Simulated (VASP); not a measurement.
These are PBEsol GGA, VASP's PBE PAW potentials (set 64) (plane waves; VASP) values and carry that method's errors.

Input for VASP

File POSCAR:
```
GaN
3.1819120
  0.9999999924   0.0000000000   0.0000000000
 -0.4999999962   0.8660252668   0.0000000000
  0.0000000000   0.0000000000   1.6282900213
Ga N
2 2
Direct
  0.6666670000   0.3333330000   0.5916324564
  0.3333330000   0.6666670000   0.0916324564
  0.6666670000   0.3333330000   0.9683675436
  0.3333330000   0.6666670000   0.4683675436
```

**KPOINTS**
```
Automatic mesh
0
Gamma
14 14 8
0 0 0
```

INCAR:
```
PREC = Accurate
NBANDS = 66
SIGMA = 0.01   # width (eV)
LWAVE = .FALSE.
ISMEAR = 0   # Gaussian
NEDOS = 1001   # DOS grid
LMAXMIX = 4   # l cut-off of mixed one-centre charges
LCHARG = .FALSE.
LASPH = .TRUE.
ALGO = Normal
LREAL = .FALSE.
LOPTICS = .TRUE.
EDIFF = 1E-7
NELM = 100   # most electronic steps
GGA = PS   # PBEsol
CSHIFT = 0.1
ENCUT = 520
SYSTEM = GaN
```

POTCAR, in this order: Ga_d N (PBE.64 set). Program: vasp_std.

Output of the run:

OUTCAR:
```
 ion  position               nearest neighbor table
   1  0.667  0.333  0.592-   4 1.94   4 1.94   4 1.94   3 1.95
   2  0.333  0.667  0.092-   3 1.94   3 1.94   3 1.94   4 1.95
   3  0.667  0.333  0.968-   2 1.94   2 1.94   2 1.94   1 1.95
   4  0.333  0.667  0.468-   1 1.94   1 1.94   1 1.94   2 1.95
  LATTYP: Found a hexagonal cell.
 ALAT       =     3.1819119758
 C/A-ratio  =     1.6282900337
 Subroutine PRICEL returns:
 Original cell was already a primitive cell.
 Subroutine GETGRP returns: Found 12 space group operations
The static configuration has the point symmetry C_3v.
 The point group associated with its full space group is C_6v.
The dynamic configuration has the point symmetry C_3v.
 Subroutine INISYM returns: Found 12 space group operations
 Subroutine IBZKPT returns following result:
 Found    120 irreducible k-points:

 Following reciprocal coordinates:
            Coordinates               Weight
  0.000000  0.000000  0.000000      1.000000
  0.071429 -0.000000  0.000000      6.000000
  0.142857 -0.000000  0.000000      6.000000
  0.214286 -0.000000  0.000000      6.000000
  0.285714  0.000000  0.000000      6.000000
  0.357143 -0.000000  0.000000      6.000000
  0.428571 -0.000000  0.000000      6.000000
  0.500000 -0.000000  0.000000      3.000000
  0.071429  0.071429  0.000000      6.000000
  0.142857  0.071429  0.000000     12.000000
  0.214286  0.071429  0.000000     12.000000
  0.285714  0.071429  0.000000     12.000000
  0.357143  0.071429  0.000000     12.000000
  0.428571  0.071429  0.000000     12.000000
  0.142857  0.142857  0.000000      6.000000
  0.214286  0.142857  0.000000     12.000000
  0.285714  0.142857  0.000000     12.000000
  0.357143  0.142857  0.000000     12.000000
  0.428571  0.142857  0.000000      6.000000
  0.214286  0.214286  0.000000      6.000000
  0.285714  0.214286  0.000000     12.000000
  0.357143  0.214286  0.000000     12.000000
  0.285714  0.285714  0.000000      6.000000
  0.357143  0.285714  0.000000      6.000000
  0.000000  0.000000  0.125000      2.000000
  0.071429 -0.000000  0.125000     12.000000
  0.142857 -0.000000  0.125000     12.000000
  0.214286 -0.000000  0.125000     12.000000
  0.285714  0.000000  0.125000     12.000000
  0.357143 -0.000000  0.125000     12.000000
  0.428571 -0.000000  0.125000     12.000000
  0.500000 -0.000000  0.125000      6.000000
  0.071429  0.071429  0.125000     12.000000
  0.142857  0.071429  0.125000     24.000000
  0.214286  0.071429  0.125000     24.000000
  0.285714  0.071429  0.125000     24.000000
  0.357143  0.071429  0.125000     24.000000
  0.428571  0.071429  0.125000     24.000000
  0.142857  0.142857  0.125000     12.000000
  0.214286  0.142857  0.125000     24.000000
   k-points           NKPTS =    120   k-points in BZ     NKDIM =    120   number of bands    NBANDS=     66
   number of dos      NEDOS =   1001   number of ions     NIONS =      4
   total plane-waves  NPLWV =  23040
   dimension x,y,z NGX =    24 NGY =   24 NGZ =   40
   dimension x,y,z NGXF=    48 NGYF=   48 NGZF=   80
   ions per type =               2   2
   PREC   = accura    normal or accurate (medium, high low for compatibility)
   ISTART =      0    job   : 0-new  1-cont  2-samecut
   ICHARG =      2    charge: 1-file 2-atom 10-const
   ISPIN  =      1    spin polarized calculation?
   LNONCOLLINEAR =      F non collinear calculations
   LSORBIT =      F    spin-orbit coupling
   INIWAV =      1    electr: 0-lowe 1-rand  2-diag
   ENCUT  =  520.0 eV  38.22 Ry    6.18 a.u.   5.92  5.92  9.63*2*pi/ulx,y,z
   NELM   =    100;   NELMIN=  2; NELMDL= -5     # of ELM steps
...
```

**OSZICAR**
```
       N       E                     dE             d eps       ncg     rms          rms(c)
DAV:   1     0.318121226663E+03    0.31812E+03   -0.11505E+04 23492   0.102E+03
DAV:   2     0.126065385502E+02   -0.30551E+03   -0.25743E+03 15968   0.296E+02
DAV:   3    -0.288680994324E+02   -0.41475E+02   -0.40424E+02 18544   0.759E+01
DAV:   4    -0.299107456146E+02   -0.10426E+01   -0.10409E+01 18688   0.122E+01
DAV:   5    -0.299180403784E+02   -0.72948E-02   -0.72939E-02 18404   0.998E-01    0.102E+01
DAV:   6    -0.263512828086E+02    0.35668E+01   -0.19958E+00 26286   0.192E+01    0.348E+00
DAV:   7    -0.263134559761E+02    0.37827E-01   -0.36757E-01 17798   0.253E+00    0.250E+00
DAV:   8    -0.262751046153E+02    0.38351E-01   -0.70863E-02 20220   0.992E-01    0.113E+00
DAV:   9    -0.262684641773E+02    0.66404E-02   -0.39387E-03 20094   0.413E-01    0.343E-01
DAV:  10    -0.262686608455E+02   -0.19667E-03   -0.11182E-03 18602   0.100E-01    0.129E-01
DAV:  11    -0.262686473967E+02    0.13449E-04   -0.17347E-05 18990   0.508E-02    0.368E-02
DAV:  12    -0.262686459394E+02    0.14573E-05   -0.36934E-06 19514   0.931E-03    0.595E-03
DAV:  13    -0.262686457321E+02    0.20736E-06   -0.32024E-07 18092   0.212E-03    0.186E-03
DAV:  14    -0.262686457607E+02   -0.28680E-07   -0.30802E-08 10984   0.818E-04
   1 F= -.26268646E+02 E0= -.26268646E+02  d E =-.662747E-33
 imaginary and real dielectric function
```

**OUTCAR**
```
------------------------ aborting loop because EDIFF is reached ----------------------------------------
  FORCE on cell =-STRESS in cart. coord.  units (eV):
  Direction    XX          YY          ZZ          XY          YZ          ZX
  --------------------------------------------------------------------------------------
  Total       -0.0108379     -0.0108379      0.0505121      0.0000000      0.0000000      0.0000000
  in kB       -0.3822338     -0.3822337      1.7814738      0.0000000      0.0000000      0.0000000
  external PRESSURE =       0.3390021 kB  Pullay stress =       0.0000000 kB
  volume of cell :       45.43
      direct lattice vectors                 reciprocal lattice vectors
     3.181911976  0.000000000  0.000000000     0.314276450  0.181447620  0.000000000
    -1.590955988  2.755616189  0.000000000     0.000000000  0.362895241  0.000000000
     0.000000000  0.000000000  5.181075558     0.000000000  0.000000000  0.193010117
  FREE ENERGIE OF THE ION-ELECTRON SYSTEM (eV)
  ---------------------------------------------------
  free  energy   TOTEN  =       -26.2686457607 eV

  energy  without entropy=      -26.2686457607  energy(sigma->0) =      -26.26864576

 plasma frequency squared (from intraband transitions) (eV^2)
  --------------------------------------------------------------------------------------
       0.000      -0.000       0.000
      -0.000       0.000       0.000
       0.000       0.000       0.000

 plasma frequency squared (from interband transitions, int dw w eps(2)(w)) (eV^2)
  --------------------------------------------------------------------------------------
     565.845       0.000      -0.000      -0.000       0.000      -0.000
      -0.000       0.000     565.845       0.000      -0.000      -0.000
       0.000       0.000      -0.000       0.000     563.929       0.000
```
(Selected blocks of OUTCAR.)

The dielectric response may not be converged in the k-mesh; for small gaps it tends to come out too large.

The structure comes from a measured GaN entry (P6_3mc) of the Crystallography Open Database, whose conditions weren't checked. It was relaxed first.
